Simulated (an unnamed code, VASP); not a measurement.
## CsLi3P2: VASP beside the unnamed code

```
CELL_PARAMETERS angstrom
3.57450 2.06374 3.13808
-3.57450 2.06374 3.13808
0.00000 -4.12748 3.13808
ATOMIC_POSITIONS crystal
Cs 0.50000 0.50000 0.50000
Li 0.00000 0.00000 0.50000
Li 0.50000 0.00000 0.00000
Li 0.00000 0.50000 0.00000
P 0.22668 0.22668 0.22668
P 0.77332 0.77332 0.77332
```

Alike in both runs: task relaxation of cell and atoms; functional PBE; k mesh 3 × 3 × 3; occupations gaussian, width 0.1 eV; no spin polarisation.

|  | VASP | unnamed code |
| --- | --- | --- |
| version | VASP 6.6.1 | unnamed code |
| potentials or method | VASP PAW PBE potentials, release 64 (Cs_sv, Li_sv, P) | scalar-relativistic, plane waves, PAW |
| plane-wave cutoff (eV) | 600 | 420 |
| valence electrons in the cell | 28 | 28 |

|  | VASP | unnamed code | unnamed code less VASP |
| --- | --- | --- | --- |
| gap on the k mesh at the Fermi level, each at its own relaxed structure (eV) | 1.08 | 1.09 | +0.007 |
| relaxed volume (Å³/atom) | 28.63 | 28.55 | -0.080 |
| relaxed cell length with the largest relative difference (Å) | 5.567 | 5.562 | -0.0046 |
| energy change over the relaxation (meV/atom) | -580 | -572 | +8.3 |

Caveats: the cutoff is under 1.25 times the usual one of these potentials, so pressure, stress and relaxed cells hold a basis-set (Pulay) error (VASP); the volume moved by over 15 % (VASP); spin-orbit coupling is left out, which moves the levels of the heavy elements; an odd mesh through Γ misses points on the zone boundary, where band edges often lie.

Cost of the runs:

|  | VASP | unnamed code |
| --- | --- | --- |
| wall time | not given | 18 s |
| run on | 1 core | 1 thread |
| processor | Intel Xeon 6975P-C (Granite Rapids) | Arm Neoverse V1 |
| launch command | `mpirun -np 1 vasp_std > vasp.out` | `dft run input.yaml --threads 1 --pin off --max-ram 2048MiB --backend cpu --events-out ev --progress --plain --runs-dir out` |

Each run was timed once on a host shared with other jobs, which can slow it. The unnamed code's time covers its whole relaxation, of 10 steps. The unnamed code was a development build.
